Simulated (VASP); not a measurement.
# Li2P (Fm-3m) in VASP: notebook

One crystal, Li2P, is run at these levels: PBE; tasks: single point, relaxation of the atoms.

All numbers are computed with VASP 6.6.1; they aren't measurements. Logs are shortened: lines on timing, memory, paths and dates and some standing lists are left out, and cuts for length are marked.

### Step 1. The crystal as given

The structure is cubic, space group Fm-3m (No. 225). Conventional cell: a = 5.086 Å, b = 5.086 Å, c = 5.086 Å, α = 90.00°, β = 90.00°, γ = 90.00°. P (site symmetry m-3m) has 8 Li at 2.20 Å as nearest neighbours. Around Li (site symmetry -43m) lie 4 P at 2.20 Å.

The cell was built by a generator and needn't be a form met in nature.

### Step 2. Single point, PBE

Input file INCAR:

```
ALGO = Fast
EDIFF = 1E-6
ENCUT = 520
GGA = PE
ISIF = 2
ISMEAR = -1
LASPH = T
LCHARG = F
LREAL = F
LWAVE = F
NBANDS = 12
NELM = 80
PREC = Accurate
SIGMA = 0.1
```

Input file KPOINTS:

```
k-points
0
Gamma
  11 11 11
```

Input file POSCAR:

```
Li2P
1.0
    0.0000000000      2.5431000000      2.5431000000
    2.5431000000      0.0000000000      2.5431000000
    2.5431000000      2.5431000000      0.0000000000
P Li
1 2
Direct
    0.0000000000      0.0000000000      0.0000000000
    0.2500000000      0.2500000000      0.2500000000
    0.7500000000      0.7500000000      0.7500000000
```

Potentials or basis: VASP PAW PBE potentials, release 64 (P, Li_sv).

Run with:

```
> cat potpaw_PBE.64/P/POTCAR potpaw_PBE.64/Li_sv/POTCAR > POTCAR
> mpirun -np 1 vasp_std > vasp.out
```

OUTCAR:

```text
EDIFF = 1E-6
   ENCUT = 520
   GGA = PE
   ISIF = 2
   ISMEAR = -1
   LASPH = T
   LREAL = F
   NELM = 80
   PREC = Accurate

 ion  position               nearest neighbor table
   1  0.000  0.000  0.000-   3 2.20   3 2.20   3 2.20   2 2.20   3 2.20   2 2.20   2 2.20   2 2.20

   2  0.250  0.250  0.250-   1 2.20   1 2.20   1 2.20   1 2.20   3 2.54   3 2.54   3 2.54   3 2.54
                             3 2.54   3 2.54
   3  0.750  0.750  0.750-   1 2.20   1 2.20   1 2.20   1 2.20   2 2.54   2 2.54   2 2.54   2 2.54
                             2 2.54   2 2.54

  LATTYP: Found a face centered cubic cell.
 ALAT       =     5.0862000000

  Lattice vectors:

 A1 = (   0.0000000000,   2.5431000000,   2.5431000000)
 A2 = (   2.5431000000,   0.0000000000,   2.5431000000)
 A3 = (   2.5431000000,   2.5431000000,   0.0000000000)

Analysis of symmetry for initial positions (statically):
=====================================================================
 Subroutine PRICEL returns:
 Original cell was already a primitive cell.

 Routine SETGRP: Setting up the symmetry group for a
 face centered cubic supercell.

 Subroutine GETGRP returns: Found 48 space group operations
 (whereof 48 operations were pure point group operations)
 out of a pool of 48 trial point group operations.

The static configuration has the point symmetry O_h .

Analysis of symmetry for dynamics (positions and initial velocities):
=====================================================================
 Subroutine PRICEL returns:
 Original cell was already a primitive cell.

 Routine SETGRP: Setting up the symmetry group for a
 face centered cubic supercell.

 Subroutine GETGRP returns: Found 48 space group operations
 (whereof 48 operations were pure point group operations)
 out of a pool of 48 trial point group operations.

The dynamic configuration has the point symmetry O_h .

 Subroutine INISYM returns: Found 48 space group operations
 (whereof 48 operations are pure point group operations),
 and found     1 'primitive' translations

----------------------------------------------------------------------------------------

                                     Primitive cell

  volume of cell :      32.8943

  direct lattice vectors                    reciprocal lattice vectors
     0.000000000  2.543100000  2.543100000    -0.196610436  0.196610436  0.196610436
     2.543100000  0.000000000  2.543100000     0.196610436 -0.196610436  0.196610436
     2.543100000  2.543100000  0.000000000     0.196610436  0.196610436 -0.196610436

  length of vectors
     3.596486510  3.596486510  3.596486510     0.340539265  0.340539265  0.340539265

  position of ions in fractional coordinates (direct lattice)
     0.000000000  0.000000000  0.000000000
     0.250000000  0.250000000  0.250000000
     0.750000000  0.750000000  0.750000000

  ion indices of the primitive-cell ions
   primitive index   ion index
                 1           1
                 2           2
                 3           3

----------------------------------------------------------------------------------------

 KPOINTS: k-points

Automatic generation of k-mesh.
 Grid dimensions read from file:
 generate k-points for:   11   11   11

 Generating k-lattice:

  Cartesian coordinates                     Fractional coordinates (reciprocal lattice)
    -0.017873676  0.017873676  0.017873676     0.090909091  0.000000000  0.000000000
     0.017873676 -0.017873676  0.017873676     0.000000000  0.090909091  0.000000000
     0.017873676  0.017873676 -0.017873676     0.000000000  0.000000000  0.090909091

  Length of vectors
     0.030958115  0.030958115  0.030958115

  Shift w.r.t. Gamma in fractional coordinates (k-lattice)
     0.000000000  0.000000000  0.000000000

 Subroutine IBZKPT returns following result:
 ===========================================

 Found     56 irreducible k-points:

 Following reciprocal coordinates:
            Coordinates               Weight
  0.000000  0.000000  0.000000      1.000000
  0.090909  0.000000  0.000000      8.000000
  0.181818  0.000000  0.000000      8.000000
  0.272727  0.000000  0.000000      8.000000
  0.363636  0.000000  0.000000      8.000000
  0.454545  0.000000  0.000000      8.000000
[... 16 lines left out ...]
 -0.272727  0.181818  0.000000     24.000000
 -0.181818  0.181818  0.000000     12.000000
 [... further k-points ...]
   k-points           NKPTS =     56   k-points in BZ     NKDIM =     56   number of bands    NBANDS=     12
   number of dos      NEDOS =    301   number of ions     NIONS =      3
   total plane-waves  NPLWV =  21952
   dimension x,y,z NGX =    28 NGY =   28 NGZ =   28
   dimension x,y,z NGXF=    56 NGYF=   56 NGZF=   56
   ions per type =               1   2
   NGX,Y,Z   is equivalent  to a cutoff of  12.94, 12.94, 12.94 a.u.
   NGXF,Y,Z  is equivalent  to a cutoff of  25.89, 25.89, 25.89 a.u.
 SYSTEM =  unknown system
   PREC   = accura    normal or accurate (medium, high low for compatibility)
   ISTART =      0    job   : 0-new  1-cont  2-samecut
   ICHARG =      2    charge: 1-file 2-atom 10-const
   ISPIN  =      1    spin polarized calculation?
   LNONCOLLINEAR =      F non collinear calculations
   LSORBIT =      F    spin-orbit coupling
   LASPH  =      T    aspherical Exc in radial PAW
   ENCUT  =  520.0 eV  38.22 Ry    6.18 a.u.   6.69  6.69  6.69*2*pi/ulx,y,z
   NELM   =     80;   NELMIN=  2; NELMDL= -5     # of ELM steps
   EDIFF  = 0.1E-05   stopping-criterion for ELM
   LREAL  =      F    real-space projection
   EDIFFG = 0.1E-04   stopping-criterion for IOM
   NSW    =      0    number of steps for IOM
   IBRION =     -1    ionic relax: 0-MD 1-quasi-New 2-CG
   NFREE  =      0    steps in history (QN), initial steepest desc. (CG)
   ISIF   =      2    stress and relaxation
   ISYM   =      2    0-nonsym 1-usesym 2-fastsym
   POTIM  = 0.5000    time-step for ionic-motion
   TEBEG  =    0.0;   TEEND  =   0.0 temperature during run
   PSTRESS=    0.0 pullay stress
   NELECT =      11.0000    total number of electrons
   NUPDOWN=      -1.0000    fix difference up-down
   EMIN   =  10.00;   EMAX   =-10.00  energy-range for DOS
   EFERMI =   0.00;   METHOD = LEGACY
   ISMEAR =    -1;   SIGMA  =   0.10  broadening in eV -4-tet -1-fermi 0-gaus
   EFERMI_NEDOS =   21; number of points for ismear=-14 and -15
   IALGO  =     68    algorithm
   IMIX   =      4    mixing-type and parameters
     AMIX     =   0.40;   BMIX     =  1.00
     AMIX_MAG =   1.60;   BMIX_MAG =  1.00
  volume/ion in A,a.u.               =      10.96        73.99
  Fermi-wavevector in a.u.,A,eV,Ry     =   1.136316  2.147325 17.568020  1.291213
  Thomas-Fermi vector in A             =   2.273021
   LORBIT       =      0    0 simple, 1 ext, 2 COOP (PROOUT), +10 PAW based schemes
   GGA     = PE    functional components
   LHFCALC =     F    Hartree Fock is set to
   AEXX    =    0.0000 exact exchange contribution
   IVDW    =     0    specifies the selected vdW correction
   LEPSILON=     F    determine dielectric tensor
   LRPA    =     F    only Hartree local field effects (RPA)
 non-spin polarized calculation
 RMM-DIIS sequential band-by-band and
  energy-cutoff  :      520.00
  volume of cell :       32.89
 maximum number of plane-waves:       905
   NGX = 13   NGY = 13   NGZ = 13

 number of electron      10.9999996 magnetization

 Free energy of the ion-electron system (eV)
  ---------------------------------------------------
  ext. energy  EPLUGINS =         0.00000000
  ---------------------------------------------------
  free energy    TOTEN  =        -9.11800165 eV

  energy without entropy =       -9.07144213  energy(sigma->0) =       -9.09472189

 E-fermi :   4.5253     XC(G=0): -10.0077

 val. band max:        4.4819536644   @ k =  -0.3636   0.1818   0.0000
 cond. band min:       4.5361371812   @ k =   0.4545   0.0909   0.0000
 fundamental gap:      0.0541835168
 Fermi energy:         4.5252935220

 k-point     1 :       0.0000    0.0000    0.0000
  band No.  band energies     occupation
      1     -39.5403      2.00000
      2     -39.3816      2.00000
      3      -5.7715      2.00000
      4       5.9629      0.00000
      5       5.9629      0.00000
      6       5.9629      0.00000
      7       9.9795      0.00000
      8       9.9795      0.00000
      9       9.9795      0.00000
     10      12.2761      0.00000
     11      15.9116      0.00000
     12      15.9116      0.00000

 k-point     2 :       0.0909    0.0000    0.0000
  band No.  band energies     occupation
      1     -39.5366      2.00000
      2     -39.3846      2.00000
      3      -5.7046      2.00000
      4       5.2376      0.00161
      5       5.8193      0.00000
      6       5.8193      0.00000
      7      10.2278      0.00000
      8      10.2278      0.00000
      9      10.4849      0.00000
     10      12.5811      0.00000
     11      15.1562      0.00000
     12      15.1562      0.00000

 k-point     3 :       0.1818    0.0000    0.0000
  band No.  band energies     occupation
      1     -39.5262      2.00000
      2     -39.3932      2.00000
      3      -5.5103      2.00000
      4       3.8324      1.99804
      5       5.5039      0.00011
      6       5.5039      0.00011
      7      10.7022      0.00000
      8      10.7022      0.00000
      9      11.2342      0.00000
     10      13.4026      0.00000
     11      14.4518      0.00000
     12      14.4518      0.00000
[... 286 lines left out ...]
 k-point    23 :      -0.2727    0.1818    0.0000
  band No.  band energies     occupation
      1     -39.4894      2.00000
      2     -39.4240      2.00000
      3      -4.8151      2.00000
      4       1.7329      2.00000
      5       3.5414      1.99989
      6       4.9135      0.04040
      7      10.9465      0.00000
      8      11.7345      0.00000
      9      13.2615      0.00000
     10      13.5288      0.00000
     11      14.3062      0.00000
     12      19.7733      0.00000

 k-point    24 :      -0.1818    0.1818    0.0000
  band No.  band energies     occupation
      1     -39.5060      2.00000
      2     -39.4096      2.00000
      3      -5.1191      2.00000
      4       2.6248      2.00000
      5       3.8773      1.99694
      6       5.3528      0.00051
      7      11.3103      0.00000
      8      11.3963      0.00000
      9      12.8735      0.00000
     10      12.8947      0.00000
     11      13.0759      0.00000
     12      18.3625      0.00000

 [... further k-points ...]

------------------------ aborting loop because EDIFF is reached ----------------------------------------

  FORCE on cell =-STRESS in cart. coord.  units (eV):
  Direction    XX          YY          ZZ          XY          YZ          ZX
  --------------------------------------------------------------------------------------
  -------------------------------------------------------------------------------------
  Total        6.7254499      6.7254499      6.7254499      0.0000000      0.0000000      0.0000000
  in kB      327.5756545    327.5756545    327.5756545      0.0000000      0.0000000      0.0000000
  external PRESSURE =     327.5756545 kB  Pullay stress =       0.0000000 kB

 VOLUME and BASIS-vectors are now :
 -----------------------------------------------------------------------------
  energy-cutoff  :      520.00
  volume of cell :       32.89
      direct lattice vectors                 reciprocal lattice vectors
     0.000000000  2.543100000  2.543100000    -0.196610436  0.196610436  0.196610436
     2.543100000  0.000000000  2.543100000     0.196610436 -0.196610436  0.196610436
     2.543100000  2.543100000  0.000000000     0.196610436  0.196610436 -0.196610436

 POSITION                                       TOTAL-FORCE (eV/Angst)
 -----------------------------------------------------------------------------------
      0.00000      0.00000      0.00000        -0.000000      0.000000      0.000000
      1.27155      1.27155      1.27155        -0.000000     -0.000000     -0.000000
      3.81465      3.81465      3.81465         0.000000      0.000000      0.000000
 -----------------------------------------------------------------------------------
    total drift:                                0.000000      0.000000      0.000000

  FREE ENERGIE OF THE ION-ELECTRON SYSTEM (eV)
  ---------------------------------------------------
  free  energy   TOTEN  =        -9.1180016541 eV

  energy  without entropy=       -9.0714421317  energy(sigma->0) =       -9.09472189
```

It took 22 s on 1 thread of Intel Xeon Platinum 8488C (Sapphire Rapids), shared host; peak memory 0.15 GiB.

Results:

| Quantity | Value |
| --- | --- |
| Free energy | -9.1180 eV |
| Band gap on the k mesh | none (metal or under the smearing width) |

Caveat: the cutoff is under 1.25 times the usual one of these potentials, so pressure, stress and relaxed cells hold a basis-set (Pulay) error; the pressure on the cell as given is tens of GPa.

[end of part 1 of 2]
